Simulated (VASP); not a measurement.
OSZICAR of a VASP run on Na₂S (antifluorite):

**OSZICAR**
```
       N       E                     dE             d eps       ncg     rms          rms(c)
DAV:   1     0.155775314858E+03    0.15578E+03   -0.10514E+04   448   0.147E+03
DAV:   2     0.799543503987E+01   -0.14778E+03   -0.14562E+03   466   0.374E+02
DAV:   3    -0.488018497178E+01   -0.12876E+02   -0.12802E+02   586   0.106E+02
DAV:   4    -0.511179877192E+01   -0.23161E+00   -0.23150E+00   496   0.156E+01
DAV:   5    -0.511681124902E+01   -0.50125E-02   -0.50119E-02   606   0.238E+00    0.361E+00
DAV:   6    -0.431111692731E+01    0.80569E+00   -0.18519E+00   494   0.688E+00    0.292E+00
DAV:   7    -0.426439735768E+01    0.46720E-01   -0.22419E-01   508   0.247E+00    0.194E+00
DAV:   8    -0.427225149223E+01   -0.78541E-02   -0.18948E-02   460   0.133E+00    0.603E-01
DAV:   9    -0.427214039998E+01    0.11109E-03   -0.65769E-04   592   0.202E-01    0.419E-01
DAV:  10    -0.427366560253E+01   -0.15252E-02   -0.34392E-03   448   0.354E-01    0.166E-01
DAV:  11    -0.427364308881E+01    0.22514E-04   -0.43929E-05   544   0.687E-02    0.114E-01
DAV:  12    -0.427365197603E+01   -0.88872E-05   -0.81280E-05   448   0.793E-02    0.107E-02
DAV:  13    -0.427365413324E+01   -0.21572E-05   -0.11347E-05   460   0.271E-02    0.179E-02
DAV:  14    -0.427365407289E+01    0.60351E-07   -0.49753E-07   478   0.776E-03
   1 F= -.42736541E+01 E0= -.42736541E+01  d E =-.689799E-20
```

Task: Which electronic solver shows in the log?

Result: It is blocked Davidson (ALGO = Normal, or the opening steps of other solvers). The INCAR had ALGO = Normal.

Task: Can the final energy be trusted as converged?

Result: Self-consistency was reached. It stopped with EDIFF = 1E-7, NELM = 100 (optB86b-vdW, plane waves, VASP's PBE PAW potentials (set 64)).

The compound is Na2S in the antifluorite structure. This cell is one point of a volume scan, at 1.03 of the reference volume.
